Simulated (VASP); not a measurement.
# IrC in VASP: single point with PBE

Aim: the single point of IrC with PBE.

All numbers are computed with VASP 6.6.1; they aren't measurements. Logs are shortened: lines on timing, memory, paths and dates and some standing lists are left out, and cuts for length are marked.

## 1. Starting point

The cell holds a sheet with vacuum, 2 atoms: a = 3.238 Å, b = 3.238 Å, c = 14.000 Å, α = 90.00°, β = 90.00°, γ = 90.00°.

The cell was built by a generator and needn't be a form met in nature.

## 2. Single point, PBE

Input file INCAR:

```
PREC = Accurate
ENCUT = 520
EDIFF = 1E-6
ISMEAR = 0
SIGMA = 0.1
LREAL = F
LASPH = T
NELM = 80
ALGO = Normal
ISIF = 2
LWAVE = F
LCHARG = F
LDIPOL = T
IDIPOL = 3
DIPOL = 0.5 0.5 0.500
GGA = PE
NBANDS = 14
```

Input file KPOINTS:

```
Automatic mesh
0
Gamma
  6 6 1
```

Input file POSCAR:

```
IrC
1.0
    3.2384090000      0.0000000000      0.0000000000
    0.0000000000      3.2384090000      0.0000000000
    0.0000000000      0.0000000000     14.0000000000
Ir C
1 1
Direct
    0.0000000000      0.0000000000      0.5000000000
    0.5000000000      0.5000000000      0.5000000000
```

Potentials or basis: VASP PAW PBE potentials, release 64 (Ir, C).

Started as:

```console
$ cat potpaw_PBE.64/Ir/POTCAR potpaw_PBE.64/C/POTCAR > POTCAR
$ mpirun -np 1 vasp_std > vasp.out
```

OUTCAR:

```text
PREC = Accurate
   ENCUT = 520
   EDIFF = 1E-6
   ISMEAR = 0
   LREAL = F
   LASPH = T
   NELM = 80
   ISIF = 2
   GGA = PE

 ion  position               nearest neighbor table
   1  0.000  0.000  0.500-   2 2.29   2 2.29   2 2.29   2 2.29
   2  0.500  0.500  0.500-   1 2.29   1 2.29   1 2.29   1 2.29

  LATTYP: Found a simple tetragonal cell.
 ALAT       =     3.2384090000
 C/A-ratio  =     4.3231105151

  Lattice vectors:

 A1 = (   3.2384090000,   0.0000000000,   0.0000000000)
 A2 = (   0.0000000000,   3.2384090000,   0.0000000000)
 A3 = (   0.0000000000,   0.0000000000,  14.0000000000)

Analysis of symmetry for initial positions (statically):
=====================================================================
 Subroutine PRICEL returns:
 Original cell was already a primitive cell.

 Routine SETGRP: Setting up the symmetry group for a
 simple tetragonal supercell.

 Subroutine GETGRP returns: Found 16 space group operations
 (whereof 16 operations were pure point group operations)
 out of a pool of 16 trial point group operations.

The static configuration has the point symmetry D_4h.

Analysis of symmetry for dynamics (positions and initial velocities):
=====================================================================
 Subroutine PRICEL returns:
 Original cell was already a primitive cell.

 Routine SETGRP: Setting up the symmetry group for a
 simple tetragonal supercell.

 Subroutine GETGRP returns: Found 16 space group operations
 (whereof 16 operations were pure point group operations)
 out of a pool of 16 trial point group operations.

The dynamic configuration has the point symmetry D_4h.

 Subroutine INISYM returns: Found 16 space group operations
 (whereof 16 operations are pure point group operations),
 and found     1 'primitive' translations

----------------------------------------------------------------------------------------

                                     Primitive cell

  volume of cell :     146.8221

  direct lattice vectors                    reciprocal lattice vectors
     3.238409000  0.000000000  0.000000000     0.308793608  0.000000000  0.000000000
     0.000000000  3.238409000  0.000000000     0.000000000  0.308793608  0.000000000
     0.000000000  0.000000000 14.000000000     0.000000000  0.000000000  0.071428571

  length of vectors
     3.238409000  3.238409000 14.000000000     0.308793608  0.308793608  0.071428571

  position of ions in fractional coordinates (direct lattice)
     0.000000000  0.000000000  0.500000000
     0.500000000  0.500000000  0.500000000
[... 79 lines left out ...]
   IALGO  =     38    algorithm
   IMIX   =      4    mixing-type and parameters
     AMIX     =   0.40;   BMIX     =  1.00
     AMIX_MAG =   1.60;   BMIX_MAG =  1.00
  volume/ion in A,a.u.               =      73.41       495.40
  Fermi-wavevector in a.u.,A,eV,Ry     =   0.729668  1.378873  7.243957  0.532416
  Thomas-Fermi vector in A             =   1.821447
   LORBIT       =      0    0 simple, 1 ext, 2 COOP (PROOUT), +10 PAW based schemes
   GGA     = PE    functional components
   LHFCALC =     F    Hartree Fock is set to
   AEXX    =    0.0000 exact exchange contribution
   IVDW    =     0    specifies the selected vdW correction
   LEPSILON=     F    determine dielectric tensor
   LRPA    =     F    only Hartree local field effects (RPA)
 non-spin polarized calculation
 Gauss-broadening in eV      SIGMA  =   0.10
  energy-cutoff  :      520.00
  volume of cell :      146.82
 maximum number of plane-waves:      4000
   NGX = 13   NGY = 13   NGZ = 53

 number of electron      13.0000000 magnetization

 dipolmoment           0.000000      0.000000      0.000000 electrons x Angstroem

 Free energy of the ion-electron system (eV)
  ---------------------------------------------------
  ext. energy  EPLUGINS =         0.00000000
  ---------------------------------------------------
  free energy    TOTEN  =       -13.40121255 eV

  energy without entropy =      -13.37948699  energy(sigma->0) =      -13.39034977

 E-fermi :  -3.6939     XC(G=0):  -3.3062

 val. band max:       -3.7034342355   @ k =   0.3333   0.1667   0.0000
 cond. band min:      -3.6678457467   @ k =   0.5000   0.0000   0.0000
 fundamental gap:      0.0355884888
 Fermi energy:        -3.6939265285

 k-point     1 :       0.0000    0.0000    0.0000
  band No.  band energies     occupation
      1     -15.1466      2.00000
      2      -7.2068      2.00000
      3      -5.2287      2.00000
      4      -5.1673      2.00000
      5      -4.7281      2.00000
      6      -4.3974      2.00000
      7      -4.3974      2.00000
      8      -3.8457      1.96815
      9      -3.8457      1.96815
     10       0.5978      0.00000
     11       1.4517      0.00000
     12       2.0229      0.00000
     13       3.5484      0.00000
     14       3.9066      0.00000
[... 139 lines left out ...]
      1     -13.9515      2.00000
      2      -6.2616      2.00000
      3      -6.2616      2.00000
      4      -5.4260      2.00000
      5      -5.4260      2.00000
      6      -4.1690      2.00000
      7      -3.8766      1.99021
      8      -3.4887      0.00370
      9      -1.7575      0.00000
     10      -0.3014      0.00000
     11       5.1869      0.00000
     12       7.0111      0.00000
     13       7.0111      0.00000
     14       7.7750      0.00000

------------------------ aborting loop because EDIFF is reached ----------------------------------------

 vacuum level on the upper side and lower side of the slab       (xc-potential included)        -0.167        -0.167

  FORCE on cell =-STRESS in cart. coord.  units (eV):
  Direction    XX          YY          ZZ          XY          YZ          ZX
  --------------------------------------------------------------------------------------
  -------------------------------------------------------------------------------------
  Total      -12.7669674    -12.7669674     -0.0118593      0.0000000      0.0000000      0.0000000
  in kB     -139.3178937   -139.3178937     -0.1294133      0.0000000      0.0000000      0.0000000
  external PRESSURE =     -92.9217336 kB  Pullay stress =       0.0000000 kB

 VOLUME and BASIS-vectors are now :
 -----------------------------------------------------------------------------
  energy-cutoff  :      520.00
  volume of cell :      146.82
      direct lattice vectors                 reciprocal lattice vectors
     3.238409000  0.000000000  0.000000000     0.308793608  0.000000000  0.000000000
     0.000000000  3.238409000  0.000000000     0.000000000  0.308793608  0.000000000
     0.000000000  0.000000000 14.000000000     0.000000000  0.000000000  0.071428571

 POSITION                                       TOTAL-FORCE (eV/Angst)
 -----------------------------------------------------------------------------------
      0.00000      0.00000      7.00000         0.000000      0.000000      0.000000
      1.61920      1.61920      7.00000         0.000000      0.000000      0.000000
 -----------------------------------------------------------------------------------
    total drift:                               -0.000000      0.000000      0.000000

  FREE ENERGIE OF THE ION-ELECTRON SYSTEM (eV)
  ---------------------------------------------------
  free  energy   TOTEN  =       -13.4012125478 eV

  energy  without entropy=      -13.3794869945  energy(sigma->0) =      -13.39034977

 vacuum level on the upper side and lower side of the slab         2.062         2.062
```

Wall time 12 s (1 thread of Intel Xeon 6975P-C (Granite Rapids), shared host); peak memory 0.24 GiB.

What came out:

* Free energy: -13.4012 eV
* Band gap on the k mesh: none (metal or under the smearing width)

Spin-orbit coupling is left out, which matters for the levels of Ir.
